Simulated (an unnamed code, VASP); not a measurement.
# Cross-check of WSeS (2H WSSe monolayer) between VASP and the unnamed code, part 2 of 2

One calculation is typed for both programs; each brings its own data sets. How far apart do they land? Of the first pair: The structure shown is the start of the unnamed-code relaxation below; VASP solves that cell, so the two are compared at the walk's first step.

VASP 6.6.1 and the unnamed code.

So far: Set-up; the unnamed code: relaxation, PBE; VASP: single point, PBE, start cell, pair 1.

### Step 3. VASP: single point, PBE, start cell, pair 1 (continued)

Level of this step: PBE, no spin polarisation; plane waves and PAW (W, S, Se) (VASP).

Numbers of over 12 decimals in the logs are rounded to 6 here.

Parts of OUTCAR (step 3):

```text
ion  position               nearest neighbor table
   1  0.000  0.000  0.504-   2 2.43   2 2.43   2 2.43   3 2.54   3 2.54   3 2.54
   2  0.333  0.667  0.596-   1 2.43   1 2.43   1 2.43
   3  0.333  0.667  0.400-   1 2.54   1 2.54   1 2.54

  LATTYP: Found a hexagonal cell.
 ALAT       =     3.2530180000
 C/A-ratio  =     5.0875832842

 Subroutine GETGRP returns: Found  6 space group operations
 (whereof  6 operations were pure point group operations)

The static configuration has the point symmetry C_3v.

 Found     10 irreducible k-points:

   k-points           NKPTS =     10   k-points in BZ     NKDIM =     10   number of bands    NBANDS=     15

   dimension x,y,z NGX =    24 NGY =   24 NGZ =  126
   dimension x,y,z NGXF=    48 NGYF=   48 NGZF=  252

   ENCUT  =  520.0 eV  38.22 Ry    6.18 a.u.   6.05  6.05 30.77*2*pi/ulx,y,z

   NELECT =      18.0000    total number of electrons

 k-points in reciprocal lattice and weights: Automatic mesh
   0.00000000  0.00000000  0.00000000       0.016
   0.12500000 -0.00000000  0.00000000       0.094
   0.25000000 -0.00000000  0.00000000       0.094
   0.37500000 -0.00000000  0.00000000       0.094
   0.50000000 -0.00000000  0.00000000       0.047
   0.12500000  0.12500000  0.00000000       0.094
   0.25000000  0.12500000  0.00000000       0.188
   0.37500000  0.12500000  0.00000000       0.188
   0.25000000  0.25000000  0.00000000       0.094
   0.37500000  0.25000000  0.00000000       0.094

 average (electrostatic) potential at core
       1 -47.1276       2 -92.8058       3 -59.6012

 E-fermi :  -0.5068

 k-point     1 :       0.0000    0.0000    0.0000
  band No.  band energies     occupation
    ...
      5      -4.0538      2.00000
      6      -3.5626      2.00000
      7      -2.6439      2.00000
      8      -2.6439      2.00000
      9      -1.4509      2.00000
     10       1.5229      0.00000
     11       1.5229      0.00000
     12       1.7681      0.00000
     13       1.7681      0.00000
     14       3.1127      0.00000
    ...

 k-point     2 :       0.1250   -0.0000    0.0000
  band No.  band energies     occupation
    ...
      5      -3.9636      2.00000
      6      -3.8941      2.00000
      7      -2.9337      2.00000
      8      -2.6850      2.00000
      9      -1.5804      2.00000
     10       1.0495      0.00000
     11       1.3448      0.00000
     12       1.4758      0.00000
     13       1.9579      0.00000
     14       3.6125      0.00000
    ...

 k-point     3 :       0.2500   -0.0000    0.0000
  band No.  band energies     occupation
    ...
      5      -4.9880      2.00000
      6      -3.9573      2.00000
      7      -3.0665      2.00000
      8      -2.9814      2.00000
      9      -2.1756      2.00000
     10       0.6794      0.00000
     11       1.1017      0.00000
     12       1.6691      0.00000
     13       2.6199      0.00000
     14       4.4261      0.00000
    ...

  Total       -0.2345795     -0.2345795     -0.2266640      0.0000000      0.0000000     -0.0000000
  in kB       -2.4779877     -2.4779873     -2.3943724      0.0000000      0.0000000     -0.0000000
  external PRESSURE =      -2.4501158 kB  Pullay stress =       0.0000000 kB

  energy-cutoff  :      520.00
  volume of cell :      151.67
      direct lattice vectors                 reciprocal lattice vectors
     3.253018000  0.000000000  0.000000000     0.307406845  0.177481439  0.000000000
    -1.626509000  2.817196000  0.000000000     0.000000000  0.354962878  0.000000000
     0.000000000  0.000000000 16.550000000     0.000000000  0.000000000  0.060422961

 POSITION                                       TOTAL-FORCE (eV/Angst)
 -----------------------------------------------------------------------------------
      0.00000      0.00000      8.33392        -0.000000      0.000000      0.010463
      0.00000      1.87813      9.87064         0.000000     -0.000000     -0.069180
      0.00000      1.87813      6.62044         0.000000      0.000000      0.058717
 -----------------------------------------------------------------------------------
    total drift:                                0.000000     -0.000299      0.000121

  FREE ENERGIE OF THE ION-ELECTRON SYSTEM (eV)
  ---------------------------------------------------
  free  energy   TOTEN  =       -22.6702131485 eV

  energy  without entropy=      -22.6702131474  energy(sigma->0) =      -22.67021315

 total charge
# of ion       s       p       d       tot
------------------------------------------
    1        0.543   0.648   4.173   5.363
    2        1.356   2.351   0.000   3.706
    3        1.477   2.348   0.067   3.892
--------------------------------------------------
tot          3.375   5.347   4.240  12.961

[... 3 further parts left out ...]
```

This run has no spin polarisation, so a moment on W, if there is one, isn't seen.

### Step 4. Differences

Known differences besides the potentials themselves: the data sets hold 36 valence electrons in the unnamed code (on its PAW soft_1 files) and 18 in VASP; the cutoff is 420 eV in the unnamed code and 520 eV in VASP. Total energies have different zeros and are not compared.

Forces (eV/Å; atoms numbered as in POSCAR):

```csv
atom,"unnamed code x, y, z","VASP x, y, z"
W1,"0.000, 0.000, -0.010","0.000, 0.000, 0.010"
S2,"0.000, 0.000, -0.003","0.000, 0.000, -0.069"
Se3,"0.000, 0.000, 0.012","0.000, 0.000, 0.059"
```

The forces differ by 28 meV/Å r.m.s., where the r.m.s. force is 0.005 eV/Å in the unnamed code and 0.030 eV/Å in VASP: the atoms lie near their places of rest in the unnamed code, so a percentage would say little (all taken over all components). Where the cell holds vacuum, a pressure given here is an average over it and none of the material.

### Step 5. The unnamed code: relaxation, PBE

This run makes the geometry at which the two programs are then compared.

The structure compared here is the end of the unnamed-code relaxation.

This is the run of step 2 again, met here at its other cell.

### Step 6. VASP: single point, PBE, cell relaxed in part, pair 2

The same cell, functional, mesh and smearing now go to VASP, with its own data sets.

The input, INCAR:

```
SYSTEM = WSeS
PREC = Accurate
ENCUT = 600
EDIFF = 1E-06
NELM = 120
ISMEAR = -1
SIGMA = 0.05
LREAL = .FALSE.
ALGO = Normal
GGA = PE
NBANDS = 15
LASPH = .TRUE.
LORBIT = 11
LWAVE = .FALSE.
LCHARG = .FALSE.
ISIF = 2
GGA_COMPAT = .FALSE.
EFERMI = MIDGAP
```

The input, POSCAR:

```
WSeS
1.0
    3.2525640958      0.0000000000      0.0000000000
   -1.6262820479      2.8168031344      0.0000000000
    0.0000000000      0.0000000000     16.5500000000
W S Se
1 1 1
Direct
    0.0000000000      0.0000000000      0.5035460997
    0.3333333333      0.6666666667      0.5964069655
    0.3333333333      0.6666666667      0.4000469347
```

The input, KPOINTS:

```
Automatic mesh
0
Gamma
8 8 1
0 0 0
```

Potentials, in the order of the species: W, S and Se (PBE family, release 64).

Command:

```console
mpirun -np 1 vasp_std
```

Log:

```text
[... set-up lines as in an earlier step ...]
 entering main loop
       N       E                     dE             d eps       ncg     rms          rms(c)
DAV:   1     0.126930692047E+03    0.12693E+03   -0.70106E+03   300   0.103E+03
DAV:   2    -0.106785835145E+02   -0.13761E+03   -0.12851E+03   462   0.192E+02
DAV:   3    -0.237289608977E+02   -0.13050E+02   -0.12946E+02   420   0.657E+01
DAV:   4    -0.239624418874E+02   -0.23348E+00   -0.23277E+00   377   0.104E+01
[...]
DAV:  21    -0.226714310032E+02   -0.11864E-05   -0.44792E-08   325   0.934E-04    0.590E-04
DAV:  22    -0.226714322011E+02   -0.11978E-05   -0.79355E-08   290   0.722E-04    0.179E-04
DAV:  23    -0.226714323563E+02   -0.15525E-06   -0.11459E-08   332   0.336E-04
   1 F= -.22671432E+02 E0= -.22671432E+02  d E =-.105883E-08
```

Hardware: 1 MPI rank of Intel Xeon Platinum 8259CL at 2.50GHz (Skylake/Cascade Lake), shared host.

Parts of OUTCAR (step 6):

```text
  Total       -0.2021322     -0.2021322     -0.1926388      0.0000000     -0.0000000      0.0000000
  in kB       -2.1358249     -2.1358249     -2.0355131      0.0000000     -0.0000000      0.0000000
  external PRESSURE =      -2.1023877 kB  Pullay stress =       0.0000000 kB

 POSITION                                       TOTAL-FORCE (eV/Angst)
 -----------------------------------------------------------------------------------
      0.00000      0.00000      8.33369        -0.000000     -0.000000      0.021313
     -0.00000      1.87787      9.87054         0.000000     -0.000000     -0.067978
     -0.00000      1.87787      6.62078        -0.000000      0.000000      0.046665
 -----------------------------------------------------------------------------------
    total drift:                                0.000000     -0.000000      0.000066

  FREE ENERGIE OF THE ION-ELECTRON SYSTEM (eV)
  ---------------------------------------------------
  free  energy   TOTEN  =       -22.6714323563 eV

  energy  without entropy=      -22.6714323552  energy(sigma->0) =      -22.67143236

[... 1 part as in an earlier step ...]

[... 2 further parts left out ...]
[key lines of the parts left out:]
E-fermi :  -0.5058
```

### Step 7. Comparison

What differs besides the data sets and the points named for the pairs above, as far as they apply: the data sets hold 36 valence electrons in the unnamed code (on its PAW soft_1 files) and 18 in VASP; the cutoff is 420 eV in the unnamed code and 600 eV in VASP; the unnamed code's pressure holds a Pulay correction, VASP's none. Total energies have different zeros and are not compared.

Compared:

```csv
quantity,unnamed code,VASP,difference
pressure (GPa),0.00,-0.21,+0.21
gap on the k mesh (eV),1.992,1.989,+0.003
```

Forces (eV/Å; atoms numbered as in POSCAR):

```csv
atom,"unnamed code x, y, z","VASP x, y, z"
W1,"0.000, 0.000, 0.000","0.000, 0.000, 0.021"
S2,"0.000, 0.000, -0.001","0.000, 0.000, -0.068"
Se3,"0.000, 0.000, 0.000","0.000, 0.000, 0.047"
```

The forces differ by 28 meV/Å r.m.s., where the r.m.s. force is 0.000 eV/Å in the unnamed code and 0.028 eV/Å in VASP: the atoms lie near their places of rest in the unnamed code, so a percentage would say little (all taken over all components). A gap on the mesh is an upper bound, since the band edges may lie between its points; neither run holds spin-orbit coupling, which can move the band edges of a compound of W. Where the cell holds vacuum, a pressure given here is an average over it and none of the material.

### Step 8. Summary of results

```
r.m.s. force difference (single point, PBE, start cell, pair 1)           : 28 meV/Å
r.m.s. force difference (single point, PBE, cell relaxed in part, pair 2) : 28 meV/Å
```

**Reading.** The r.m.s. force difference is 28 meV/Å (single point, PBE, cell relaxed in part, pair 2), beyond the 12 meV/Å picked in this series as the mark of a large difference. The data sets hold unlike numbers of valence electrons (36 in the unnamed code and 18 in VASP), so part of the differences may come from the potentials. What causes the difference of the single point, PBE, start cell, pair 1 pair stays open here. What causes the difference of the single point, PBE, cell relaxed in part, pair 2 pair stays open here. How closely two codes agree says nothing of how well the functional describes the real material.

[Lines on the potential files, build, host, timing and source positions are cut from VASP's logs without a mark.]

[Logs are printed without paths, hosts, clocks, repeated set-up lines and the standing remarks that a program may print on its own settings, such as how far it seeks lower states.]

[Hosts, paths, dates, database ids (printed as entryN), source tags and the programs' standing remarks are cut or masked in the printed files.]

[VASP runs that did not converge can be left out without a line of their own.]
